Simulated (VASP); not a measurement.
# LaI2 in VASP: further runs

Runs on LaI2. Level: r2SCAN. Tasks: single point.

Program: VASP 6.6.1. These are calculated values, not measurements. Logs are shortened: lines on timing, memory, paths and dates and some standing lists are left out, and cuts for length are marked.

## Step 1: The cell of the first run

The cell holds a slab with vacuum, 6 atoms: a = 3.960 Å, b = 3.960 Å, c = 26.117 Å, α = 90.00°, β = 90.00°, γ = 90.00°.

## Step 2: Single point, r2SCAN

Input file POSCAR:

```
LaI2
1.0
    3.9599002712      0.0000000000      0.0000000000
    0.0000000000      3.9599002712      0.0000000000
    0.0000000000      0.0000000000     26.1170684277
I La
4 2
Direct
    0.0000000000      0.0000000000      0.2871685243
    0.0000000000      0.0000000000      0.4328577515
    0.5000000000      0.5000000000      0.5671422485
    0.5000000000      0.5000000000      0.7128314757
    0.5000000000      0.5000000000      0.3600131379
    0.0000000000      0.0000000000      0.6399868621
```

Input file INCAR.step1:

```
PREC     = Accurate       # precision mode
ENCUT    = 520            # plane-wave cutoff, eV
ISMEAR   = 0              # smearing method
SIGMA    = 0.1            # smearing width, eV
LREAL    = False          # projectors in reciprocal space
LASPH    = True           # aspherical terms in the spheres
NELM     = 80             # most SCF steps
LDIPOL   = True         
IDIPOL   = 3            
DIPOL    = 0.5 0.5 0.500
NBANDS   = 34             # bands
GGA      = PE             # functional
ALGO     = Normal         # electronic algorithm
EDIFF    = 1E-4           # SCF threshold, eV
LWAVE    = True           # write WAVECAR
LCHARG   = False          # write CHGCAR
```

Input file INCAR.step2:

```
PREC     = Accurate       # precision mode
ENCUT    = 520            # plane-wave cutoff, eV
EDIFF    = 1E-6           # SCF threshold, eV
ISMEAR   = 0              # smearing method
SIGMA    = 0.1            # smearing width, eV
LREAL    = False          # projectors in reciprocal space
LASPH    = True           # aspherical terms in the spheres
NELM     = 80             # most SCF steps
ALGO     = Normal         # electronic algorithm
ISIF     = 2              # what is computed and relaxed
LWAVE    = False          # write WAVECAR
LCHARG   = True           # write CHGCAR
LDIPOL   = True         
IDIPOL   = 3            
DIPOL    = 0.5 0.5 0.500
METAGGA  = R2SCAN         # meta-GGA
LMIXTAU  = True         
LELF     = True           # ELF
LVHAR    = True         
LVACPOTAV= True         
NBANDS   = 34             # bands
ISTART   = 1
```

Input file KPOINTS:

```
Automatic mesh
0
Gamma
  9 9 1
```

Potentials or basis: VASP PAW PBE potentials, release 64 (I, La).

The run is started by

```
> cat potpaw_PBE.64/I/POTCAR potpaw_PBE.64/La/POTCAR > POTCAR
> cp INCAR.step1 INCAR
> mpirun -np 1 vasp_std > vasp.out
> cp INCAR.step2 INCAR
> mpirun -np 1 vasp_std > vasp.out
```

OUTCAR:

```text
PREC = Accurate
   ENCUT = 520
   EDIFF = 1E-6
   ISMEAR = 0
   LREAL = False
   LASPH = True
   NELM = 80
   ISIF = 2
   METAGGA = R2SCAN
   ISTART = 1

 ion  position               nearest neighbor table
   1  0.000  0.000  0.287-   5 3.39   5 3.39   5 3.39   5 3.39
   2  0.000  0.000  0.433-   5 3.39   5 3.39   5 3.39   5 3.39
   3  0.500  0.500  0.567-   6 3.39   6 3.39   6 3.39   6 3.39
   4  0.500  0.500  0.713-   6 3.39   6 3.39   6 3.39   6 3.39
   5  0.500  0.500  0.360-   1 3.39   1 3.39   1 3.39   1 3.39   2 3.39   2 3.39   2 3.39   2 3.39

   6  0.000  0.000  0.640-   4 3.39   4 3.39   4 3.39   4 3.39   3 3.39   3 3.39   3 3.39   3 3.39

  LATTYP: Found a simple tetragonal cell.
 ALAT       =     3.9599002712
 C/A-ratio  =     6.5953853984

  Lattice vectors:

 A1 = (   3.9599002712,   0.0000000000,   0.0000000000)
 A2 = (   0.0000000000,   3.9599002712,   0.0000000000)
 A3 = (   0.0000000000,   0.0000000000,  26.1170684277)

Analysis of symmetry for initial positions (statically):
=====================================================================
 Subroutine PRICEL returns:
 Original cell was already a primitive cell.

 Routine SETGRP: Setting up the symmetry group for a
 simple tetragonal supercell.

 Subroutine GETGRP returns: Found 16 space group operations
 (whereof  8 operations were pure point group operations)
 out of a pool of 16 trial point group operations.

The static configuration has the point symmetry C_4v.
 The point group associated with its full space group is D_4h.

Analysis of symmetry for dynamics (positions and initial velocities):
=====================================================================
 Subroutine PRICEL returns:
 Original cell was already a primitive cell.

 Routine SETGRP: Setting up the symmetry group for a
 simple tetragonal supercell.

 Subroutine GETGRP returns: Found 16 space group operations
 (whereof  8 operations were pure point group operations)
 out of a pool of 16 trial point group operations.

The dynamic configuration has the point symmetry C_4v.
 The point group associated with its full space group is D_4h.

 Subroutine INISYM returns: Found 16 space group operations
 (whereof  8 operations are pure point group operations),
 and found     1 'primitive' translations

----------------------------------------------------------------------------------------

                                     Primitive cell

  volume of cell :     409.5368

  direct lattice vectors                    reciprocal lattice vectors
     3.959900271  0.000000000  0.000000000     0.252531612  0.000000000  0.000000000
     0.000000000  3.959900271  0.000000000     0.000000000  0.252531612  0.000000000
     0.000000000  0.000000000 26.117068428     0.000000000  0.000000000  0.038289137

  length of vectors
     3.959900271  3.959900271 26.117068428     0.252531612  0.252531612  0.038289137

  position of ions in fractional coordinates (direct lattice)
     0.000000000  0.000000000  0.287168524
     0.000000000  0.000000000  0.432857752
     0.500000000  0.500000000  0.567142248
     0.500000000  0.500000000  0.712831476
     0.500000000  0.500000000  0.360013138
     0.000000000  0.000000000  0.639986862

  ion indices of the primitive-cell ions
   primitive index   ion index
                 1           1
                 2           2
                 3           3
                 4           4
                 5           5
                 6           6

----------------------------------------------------------------------------------------

 KPOINTS: Automatic mesh

Automatic generation of k-mesh.
 Grid dimensions read from file:
 generate k-points for:    9    9    1

 Generating k-lattice:

  Cartesian coordinates                     Fractional coordinates (reciprocal lattice)
     0.028059068  0.000000000  0.000000000     0.111111111  0.000000000  0.000000000
     0.000000000  0.028059068  0.000000000     0.000000000  0.111111111  0.000000000
     0.000000000  0.000000000  0.038289137     0.000000000  0.000000000  1.000000000

  Length of vectors
     0.028059068  0.028059068  0.038289137

  Shift w.r.t. Gamma in fractional coordinates (k-lattice)
     0.000000000  0.000000000  0.000000000

 Subroutine IBZKPT returns following result:
 ===========================================

 Found     15 irreducible k-points:

 Following reciprocal coordinates:
            Coordinates               Weight
  0.000000  0.000000  0.000000      1.000000
  0.111111  0.000000  0.000000      4.000000
  0.222222  0.000000  0.000000      4.000000
  0.333333  0.000000  0.000000      4.000000
  0.444444  0.000000  0.000000      4.000000
  0.111111  0.111111  0.000000      4.000000
  0.222222  0.111111  0.000000      8.000000
  0.333333  0.111111  0.000000      8.000000
  0.444444  0.111111  0.000000      8.000000
  0.222222  0.222222  0.000000      4.000000
  0.333333  0.222222  0.000000      8.000000
  0.444444  0.222222  0.000000      8.000000
  0.333333  0.333333  0.000000      4.000000
  0.444444  0.333333  0.000000      8.000000
  0.444444  0.444444  0.000000      4.000000
   k-points           NKPTS =     15   k-points in BZ     NKDIM =     15   number of bands    NBANDS=     34
   number of dos      NEDOS =    301   number of ions     NIONS =      6
   total plane-waves  NPLWV = 176400
   dimension x,y,z NGX =    30 NGY =   30 NGZ =  196
   dimension x,y,z NGXF=    60 NGYF=   60 NGZF=  392
   ions per type =               4   2
   NGX,Y,Z   is equivalent  to a cutoff of  12.59, 12.59, 12.48 a.u.
   NGXF,Y,Z  is equivalent  to a cutoff of  25.19, 25.19, 24.95 a.u.
 SYSTEM =  unknown system
   PREC   = accura    normal or accurate (medium, high low for compatibility)
   ISTART =      1    job   : 0-new  1-cont  2-samecut
   ICHARG =      0    charge: 1-file 2-atom 10-const
   ISPIN  =      1    spin polarized calculation?
   LNONCOLLINEAR =      F non collinear calculations
   LSORBIT =      F    spin-orbit coupling
   LASPH  =      T    aspherical Exc in radial PAW
   ENCUT  =  520.0 eV  38.22 Ry    6.18 a.u.   7.36  7.36 48.56*2*pi/ulx,y,z
   NELM   =     80;   NELMIN=  2; NELMDL=  0     # of ELM steps
   EDIFF  = 0.1E-05   stopping-criterion for ELM
   LREAL  =      F    real-space projection
   EDIFFG = 0.1E-04   stopping-criterion for IOM
   NSW    =      0    number of steps for IOM
   IBRION =     -1    ionic relax: 0-MD 1-quasi-New 2-CG
   NFREE  =      0    steps in history (QN), initial steepest desc. (CG)
   ISIF   =      2    stress and relaxation
   ISYM   =      2    0-nonsym 1-usesym 2-fastsym
   POTIM  = 0.5000    time-step for ionic-motion
   TEBEG  =    0.0;   TEEND  =   0.0 temperature during run
   PSTRESS=    0.0 pullay stress
   NELECT =      50.0000    total number of electrons
   NUPDOWN=      -1.0000    fix difference up-down
   EMIN   =  10.00;   EMAX   =-10.00  energy-range for DOS
   EFERMI =   0.00;   METHOD = LEGACY
   ISMEAR =     0;   SIGMA  =   0.10  broadening in eV -4-tet -1-fermi 0-gaus
   EFERMI_NEDOS =   21; number of points for ismear=-14 and -15
   IALGO  =     38    algorithm
   IMIX   =      4    mixing-type and parameters
     AMIX     =   0.40;   BMIX     =  1.00
     AMIX_MAG =   1.60;   BMIX_MAG =  1.00
  volume/ion in A,a.u.               =      68.26       460.62
  Fermi-wavevector in a.u.,A,eV,Ry     =   0.812146  1.534733  8.974136  0.659580
  Thomas-Fermi vector in A             =   1.921635
   LORBIT       =      0    0 simple, 1 ext, 2 COOP (PROOUT), +10 PAW based schemes
   METAGGA = R2SCAN    functional components
   LHFCALC =     F    Hartree Fock is set to
   AEXX    =    0.0000 exact exchange contribution
   IVDW    =     0    specifies the selected vdW correction
   LEPSILON=     F    determine dielectric tensor
   LRPA    =     F    only Hartree local field effects (RPA)
 non-spin polarized calculation
 Gauss-broadening in eV      SIGMA  =   0.10
  energy-cutoff  :      520.00
  volume of cell :      409.54
 maximum number of plane-waves:     11137
 NGX is ok and might be reduce to    30
   NGX = 15   NGY = 15   NGZ = 97

 dipolmoment           0.000000      0.000000      0.000000 electrons x Angstroem

 number of electron      49.9999996 magnetization

 dipolmoment           0.000000      0.000000     -0.000000 electrons x Angstroem

 Free energy of the ion-electron system (eV)
  ---------------------------------------------------
  ext. energy  EPLUGINS =         0.00000000
  ---------------------------------------------------
  free energy    TOTEN  =      -167.47455397 eV

  energy without entropy =     -167.46010679  energy(sigma->0) =     -167.46733038

 E-fermi :   1.9060     XC(G=0):  -5.3077

 val. band max:        1.8476454022   @ k =   0.3333   0.1111   0.0000
 cond. band min:       1.9450853981   @ k =   0.3333   0.1111   0.0000
 fundamental gap:      0.0974399960
 Fermi energy:         1.9060336232

 k-point     1 :       0.0000    0.0000    0.0000
  band No.  band energies     occupation
      1     -33.0539      2.00000
      2     -33.0539      2.00000
      3     -16.6326      2.00000
      4     -16.6300      2.00000
      5     -16.0721      2.00000
      6     -16.0721      2.00000
[... 26 lines left out ...]
     33       3.2477      0.00000
     34       3.2604      0.00000

 k-point     2 :       0.1111    0.0000    0.0000
  band No.  band energies     occupation
      1     -33.0493      2.00000
      2     -33.0493      2.00000
      3     -16.6104      2.00000
      4     -16.6080      2.00000
      5     -16.1626      2.00000
      6     -16.1623      2.00000
[... 26 lines left out ...]
     33       3.2468      0.00000
     34       3.2501      0.00000
[... 442 lines left out ...]
     33       3.3716      0.00000
     34       3.3725      0.00000

 k-point    15 :       0.4444    0.4444    0.0000
  band No.  band energies     occupation
      1     -32.9801      2.00000
      2     -32.9801      2.00000
      3     -16.5118      2.00000
      4     -16.5117      2.00000
      5     -16.5000      2.00000
      6     -16.5000      2.00000
[... 26 lines left out ...]
     33       3.4171      0.00000
     34       3.4182      0.00000

------------------------ aborting loop because EDIFF is reached ----------------------------------------

  FORCE on cell =-STRESS in cart. coord.  units (eV):
  Direction    XX          YY          ZZ          XY          YZ          ZX
  --------------------------------------------------------------------------------------
  -------------------------------------------------------------------------------------
  Total       -0.1750209     -0.1750209     -0.0771839      0.0000000      0.0000000     -0.0000000
  in kB       -0.6847114     -0.6847114     -0.3019566      0.0000000      0.0000000     -0.0000000
  external PRESSURE =      -0.5571265 kB  Pullay stress =       0.0000000 kB

 VOLUME and BASIS-vectors are now :
 -----------------------------------------------------------------------------
  energy-cutoff  :      520.00
  volume of cell :      409.54
      direct lattice vectors                 reciprocal lattice vectors
     3.959900271  0.000000000  0.000000000     0.252531612  0.000000000  0.000000000
     0.000000000  3.959900271  0.000000000     0.000000000  0.252531612  0.000000000
     0.000000000  0.000000000 26.117068428     0.000000000  0.000000000  0.038289137

 POSITION                                       TOTAL-FORCE (eV/Angst)
 -----------------------------------------------------------------------------------
      0.00000      0.00000      7.50000         0.000000      0.000000     -0.001059
      0.00000      0.00000     11.30498         0.000000     -0.000000     -0.012352
      1.97995      1.97995     14.81209         0.000000      0.000000      0.012352
      1.97995      1.97995     18.61707         0.000000     -0.000000      0.001059
      1.97995      1.97995      9.40249         0.000000      0.000000      0.003601
      0.00000      0.00000     16.71458         0.000000      0.000000     -0.003601
 -----------------------------------------------------------------------------------
    total drift:                                0.000000      0.000000     -0.000000

  FREE ENERGIE OF THE ION-ELECTRON SYSTEM (eV)
  ---------------------------------------------------
  free  energy   TOTEN  =      -167.4745539708 eV

  energy  without entropy=     -167.4601067938  energy(sigma->0) =     -167.46733038

 vacuum level on the upper side and lower side of the slab         5.783         5.783
```

Wall time 32 min (1 thread of Intel Xeon 6975P-C (Granite Rapids), shared host); peak memory 0.61 GiB.

What came out:

```yaml
Free_energy: -167.4746 eV
Largest_force: 0.012 eV/Å
Band_gap_on_the_k_mesh: zero (bands 25 and 26 overlap by 2.20 eV)
```

Forces on the atoms (eV/Å):
```
I    0.000  0.000 -0.001
I    0.000  0.000 -0.012
I    0.000  0.000  0.012
I    0.000  0.000  0.001
La   0.000  0.000  0.004
La   0.000  0.000 -0.004
```

Levels at points of the mesh, in eV from the Fermi level:
```tsv
k point	band 22	band 23	band 24	band 25	band 26	band 27	band 28	band 29	band 30	band 31
(0.00, 0.00, 0.00)	-3.09	-3.00	-3.00	-1.21	-1.21	0.83	0.93	1.04	1.05	1.34
```

Caveat: the PAW data sets were made with another functional, which shifts forces and pressure a little; spin-orbit coupling is left out, which moves the levels of the heavy elements.

## Step 3: Single point, r2SCAN

POSCAR is that of step 2.

Input file INCAR.step1:

```
SYSTEM = LaI2
PREC = Accurate ; ENCUT = 520
ISMEAR = 0 ; SIGMA = 0.1
LREAL = .FALSE. ; LASPH = .TRUE.
NELM = 80 ; LDIPOL = .TRUE.
IDIPOL = 3 ; DIPOL = 0.5 0.5 0.500
NBANDS = 34 ; GGA = PE
ALGO = Normal ; EDIFF = 1E-4
LWAVE = .TRUE. ; LCHARG = .FALSE.
```

Input file INCAR.step2:

```
SYSTEM = LaI2
PREC = Accurate ; ENCUT = 520
EDIFF = 1E-6 ; ISMEAR = 0
SIGMA = 0.1 ; LREAL = .FALSE.
LASPH = .TRUE. ; NELM = 80
ALGO = Normal ; ISIF = 2
LWAVE = .FALSE. ; LCHARG = .TRUE.
LDIPOL = .TRUE. ; IDIPOL = 3
DIPOL = 0.5 0.5 0.500 ; METAGGA = R2SCAN
LMIXTAU = .TRUE. ; LELF = .TRUE.
LVHAR = .TRUE. ; LVACPOTAV = .TRUE.
NBANDS = 34 ; ISTART = 1
```

Input file KPOINTS:

```
regular mesh
0
G
  9 9 1
  0 0 0
```

Potentials or basis: VASP PAW PBE potentials, release 64 (I, La).

The run is started by

```
> cat potpaw_PBE.64/I/POTCAR potpaw_PBE.64/La/POTCAR > POTCAR
> cp INCAR.step1 INCAR
> mpirun -np 1 vasp_std > vasp.out
> cp INCAR.step2 INCAR
> mpirun -np 1 vasp_std > vasp.out
```

Run time: 31 min. Hardware: 1 thread of Intel Xeon 6975P-C (Granite Rapids), shared host; peak memory 0.62 GiB.

The run converged. Its results:

| Item | Value |
| --- | --- |
| Free energy | -167.4746 eV |
| Largest force | 0.012 eV/Å |
| Band gap on the k mesh | zero (bands 25 and 26 overlap by 2.20 eV) |

Forces on the atoms (eV/Å):
```
I    0.000  0.000 -0.001
I    0.000  0.000 -0.012
I    0.000  0.000  0.012
I    0.000  0.000  0.001
La   0.000  0.000  0.004
La   0.000  0.000 -0.004
```

Levels at points of the mesh, in eV from the Fermi level:
| k point | band 24 | band 25 | band 26 | band 27 | band 28 | band 29 |
| --- | --- | --- | --- | --- | --- | --- |
| (0.00, 0.00, 0.00) | -3.00 | -1.21 | -1.21 | 0.83 | 0.93 | 1.04 |

Caveat: the PAW data sets were made with another functional, which shifts forces and pressure a little; spin-orbit coupling is left out, which moves the levels of the heavy elements.

The gap in the log of VASP goes by the Fermi energy; the results here count the filled bands.